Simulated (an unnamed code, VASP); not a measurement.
# ZnHgO2: VASP beside the unnamed code

The input INCAR:

```
PREC = Accurate
ENCUT = 520
EDIFF = 1E-6
ISMEAR = -1
SIGMA = 0.02
LREAL = F
LASPH = T
NELM = 100
ALGO = Fast
ISIF = 2
LWAVE = F
LCHARG = F
GGA = PE
NBANDS = 26
```

File KPOINTS:

```
Automatic mesh
0
Gamma
  10 10 10
```

POSCAR

```
ZnHgO2
1.0
    1.6854989781      0.9731232887      5.9297019779
   -1.6854989781      0.9731232887      5.9297019779
    0.0000000000     -1.9462465775      5.9297019779
Zn Hg O
1 1 2
Direct
    0.9990437683     -0.0009562317     -0.0009562317
    0.4921348769      0.4921348769      0.4921348769
    0.3675022022      0.3675022022      0.3675022022
    0.8913191526      0.8913191526      0.8913191526
```

Input for the unnamed code:

```yaml
crystal:
  lattice:
    - [1.6854989781, 0.9731232887, 5.9297019779]
    - [-1.6854989781, 0.9731232887, 5.9297019779]
    - [0.0, -1.9462465775, 5.9297019779]
  atoms:
    - { symbol: Zn, position: [0.9990437683, -0.0009562317, -0.0009562317] }
    - { symbol: Hg, position: [0.4921348769, 0.4921348769, 0.4921348769] }
    - { symbol: O, position: [0.3675022022, 0.3675022022, 0.3675022022] }
    - { symbol: O, position: [0.8913191526, 0.8913191526, 0.8913191526] }
kpoints:
  mp_grid: { grid: [10, 10, 10] }
  band_path:
    path:
      - [0.0, 0.0, 0.0]
      - [-0.5, -0.5, -0.5]
      - [-0.5, -0.1841842611, -0.8158157389]
      - [-0.1841842611, 0.1841842611, -0.5]
      - [0.0, 0.0, -0.5]
      - [0.0, 0.3420921305, -0.3420921305]
      - [-0.3420921305, 0.0, -0.6579078695]
      - [-0.5, 0.0, -0.5]
      - [-0.114909, -0.114909, -0.114909]
    npoints: 1
hamiltonian:
  xc: pbe
scf:
  occupations: { method: fermi_dirac, width: 0.02 }
  n_extra_bands: 5
output:
  forces: true
  stress: true
  eigenvalues: true
```

Change from the starting cell: biaxial_xy strain +1.2%.

Alike in both runs: task single point; functional PBE; k mesh 10 × 10 × 10; occupations fermi-dirac, width 0.02 eV; no spin polarisation.

|  | VASP | unnamed code |
| --- | --- | --- |
| version | VASP 6.6.1 | unnamed code |
| potentials or method | VASP PAW PBE potentials, release 64 (Zn, Hg, O) | plane waves, PAW |
| plane-wave cutoff (eV) | 520 | 420 |
| valence electrons in the cell | 36 | 44 |

VASP gave:

* pressure (GPa): 3.4
* largest component of the traceless stress (GPa): 0.92
* rms of the force components (eV/Å): 0.045

Question: What did the unnamed code give for the same quantities?

Answer: Pressure (GPa): 2.4; largest component of the traceless stress (GPa): 0.60; rms of the force components (eV/Å): 0.032.

Atom by atom the forces differ by 0.017 eV/Å (rms over components). The functional is the same, so the differences come from potentials, cutoffs and numerics. The two sets of potentials don't hold the same shells in valence.

The runs have no spin-orbit coupling, so splittings on Hg are missing.

Run times:

|  | VASP | unnamed code |
| --- | --- | --- |
| wall time | not given | 9.5 s |
| run on | 1 core | 4 threads |
| processor | Intel Xeon 6975P-C (Granite Rapids) | not recorded |
| launch command | `mpirun -np 1 vasp_std > vasp.out` | `dft run input.yaml --threads 4 --pin off --max-ram 3686MiB --backend cpu --events-out ev --progress --plain --runs-dir out` |

Each run was timed once on a shared host, so it is rough. A run may also have computed things that aren't shown. The unnamed code was a development build. These times show the scale of the cost.
